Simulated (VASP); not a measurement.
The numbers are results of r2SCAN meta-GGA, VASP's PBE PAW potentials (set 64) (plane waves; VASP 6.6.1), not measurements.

A VASP calculation is set up with these files.

KPOINTS:
```
Automatic mesh
0
Gamma
7 5 1
0 0 0
```

File POSCAR:
```
CoSi2(110) slab
1
    3.7569696113     0.0000000000     0.0000000000
    0.0000000000     5.3131578644     0.0000000000
    0.0000000000     0.0000000000    26.1398217591
Co Si
6 12
Direct
  0.0000000000   0.0000000000   0.3203430000
  0.5000000000   0.5000000000   0.3922060000
  0.0000000000   0.0000000000   0.4640690000
  0.5000000000   0.5000000000   0.5359310000
  0.0000000000   0.0000000000   0.6077940000
  0.5000000000   0.5000000000   0.6796570000
  0.5000000000   0.2500000000   0.3203430000
  0.0000000000   0.2500000000   0.3922060000
  0.0000000000   0.7500000000   0.3922060000
  0.5000000000   0.7500000000   0.3203430000
  0.5000000000   0.2500000000   0.4640690000
  0.0000000000   0.2500000000   0.5359310000
  0.0000000000   0.7500000000   0.5359310000
  0.5000000000   0.7500000000   0.4640690000
  0.5000000000   0.2500000000   0.6077940000
  0.0000000000   0.2500000000   0.6796570000
  0.0000000000   0.7500000000   0.6796570000
  0.5000000000   0.7500000000   0.6077940000
```

### INCAR
```
# general
SYSTEM =CoSi2(110) slab
PREC   =Normal
ENCUT  =400   # plane-wave cut-off (eV)
LREAL  =Auto   # projection in real space or not
LASPH  =.TRUE.   # aspherical one-centre terms

# electronic loop
EDIFF  =1E-6   # SCF stop (eV)
NELM   =100   # most electronic steps
NELMIN =4
ALGO   =Normal   # blocked Davidson
LMAXMIX=4   # l cut-off of mixed one-centre charges
LMIXTAU=.TRUE.

# smearing
ISMEAR =1
SIGMA  =0.1

# functional
METAGGA=R2SCAN

# output
LWAVE  =.FALSE.
LCHARG =.FALSE.
LORBIT =11   # lm-projected
LVHAR  =.TRUE.

# other
LDIPOL =.TRUE.
IDIPOL =3
DIPOL  =0.5 0.5 0.5
```

POTCAR, in this order: Co Si (PBE.64 set). Program: vasp_std. Read from the step before: WAVECAR.

Output

OSZICAR:
```
       N       E                     dE             d eps       ncg     rms          rms(c)
DAV:   1    -0.187205788997E+03   -0.18721E+03   -0.12172E-03  1710   0.185E-01    0.541E-02
DAV:   2    -0.187205958321E+03   -0.16932E-03   -0.38084E-03  2292   0.831E-01    0.204E-01
DAV:   3    -0.187205606399E+03    0.35192E-03   -0.24393E-03  2287   0.779E-01    0.699E-02
DAV:   4    -0.187205611063E+03   -0.46631E-05   -0.46304E-04  2095   0.240E-01    0.318E-02
DAV:   5    -0.187205610888E+03    0.17498E-06   -0.10795E-04  2107   0.138E-01    0.198E-02
DAV:   6    -0.187205614686E+03   -0.37982E-05   -0.30468E-05  2022   0.762E-02    0.478E-03
DAV:   7    -0.187205620306E+03   -0.56205E-05   -0.85827E-06  1350   0.258E-02    0.249E-03
DAV:   8    -0.187205620184E+03    0.12220E-06   -0.15438E-06  1030   0.102E-02
   1 F= -.18720562E+03 E0= -.18720678E+03  d E =0.347665E-02
```

### OUTCAR
```
------------------------ aborting loop because EDIFF is reached ----------------------------------------
  FORCE on cell =-STRESS in cart. coord.  units (eV):
  Direction    XX          YY          ZZ          XY          YZ          ZX
  --------------------------------------------------------------------------------------
  Total       -6.4532833     -4.3170906     -3.0683217      0.0000000      0.0000000      0.0000000
  in kB      -19.8151921    -13.2558849     -9.4214651      0.0000000      0.0000000      0.0000000
  external PRESSURE =     -14.1641807 kB  Pullay stress =       0.0000000 kB
  volume of cell :      521.79
      direct lattice vectors                 reciprocal lattice vectors
     3.756969611  0.000000000  0.000000000     0.266171969  0.000000000  0.000000000
     0.000000000  5.313157864  0.000000000     0.000000000  0.188211987  0.000000000
     0.000000000  0.000000000 26.139821759     0.000000000  0.000000000  0.038255808
 POSITION                                       TOTAL-FORCE (eV/Angst)
 -----------------------------------------------------------------------------------
      0.00000      0.00000      8.37371        -0.000000      0.000000     -0.119957
      1.87848      2.65658     10.25219        -0.000000      0.000000      0.070173
      0.00000      0.00000     12.13068        -0.000000      0.000000      0.008424
      1.87848      2.65658     14.00914        -0.000000      0.000000     -0.008424
      0.00000      0.00000     15.88763        -0.000000      0.000000     -0.070173
      1.87848      2.65658     17.76611        -0.000000      0.000000      0.119957
      1.87848      1.32829      8.37371        -0.000000      0.071603      0.375093
      0.00000      1.32829     10.25219        -0.000000     -0.119665     -0.351356
      0.00000      3.98487     10.25219        -0.000000      0.119665     -0.351356
      1.87848      3.98487      8.37371        -0.000000     -0.071603      0.375093
      1.87848      1.32829     12.13068        -0.000000     -0.099443      0.035172
      0.00000      1.32829     14.00914        -0.000000      0.099443     -0.035172
      0.00000      3.98487     14.00914         0.000000     -0.099443     -0.035172
      1.87848      3.98487     12.13068        -0.000000      0.099443      0.035172
      1.87848      1.32829     15.88763        -0.000000      0.119665      0.351356
      0.00000      1.32829     17.76611        -0.000000     -0.071603     -0.375093
      0.00000      3.98487     17.76611         0.000000      0.071603     -0.375093
      1.87848      3.98487     15.88763         0.000000     -0.119665      0.351356
 -----------------------------------------------------------------------------------
    total drift:                                0.000000      0.000000      0.000000
  FREE ENERGIE OF THE ION-ELECTRON SYSTEM (eV)
  ---------------------------------------------------
  free  energy   TOTEN  =      -187.2056201841 eV

  energy  without entropy=     -187.2090968318  energy(sigma->0) =     -187.20677907

 total charge

# of ion       s       p       d       tot
------------------------------------------
    1        0.530   0.572   7.538   8.639
    2        0.575   0.782   7.619   8.976
    3        0.577   0.790   7.618   8.985
    4        0.577   0.790   7.618   8.985
    5        0.575   0.782   7.619   8.976
    6        0.530   0.572   7.538   8.639
    7        0.777   0.828   0.000   1.605
    8        0.712   0.891   0.000   1.603
    9        0.712   0.891   0.000   1.603
   10        0.777   0.828   0.000   1.605
   11        0.709   0.901   0.000   1.610
   12        0.709   0.901   0.000   1.610
   13        0.709   0.901   0.000   1.610
   14        0.709   0.901   0.000   1.610
   15        0.712   0.891   0.000   1.603
   16        0.777   0.828   0.000   1.605
   17        0.777   0.828   0.000   1.605
   18        0.712   0.891   0.000   1.603
--------------------------------------------------
tot         12.154  14.771  45.550  72.474
```
(Selected blocks of OUTCAR.)

This is a static run: the electronic loop converged, but the atoms were held fixed and the surface is not relaxed, so forces of up to 0.38 eV/Å remain.

The cell is a thin slab with vacuum, built from CoSi2 (fluorite): (110) face. The run is not spin-polarised, so no magnetic state was tried.
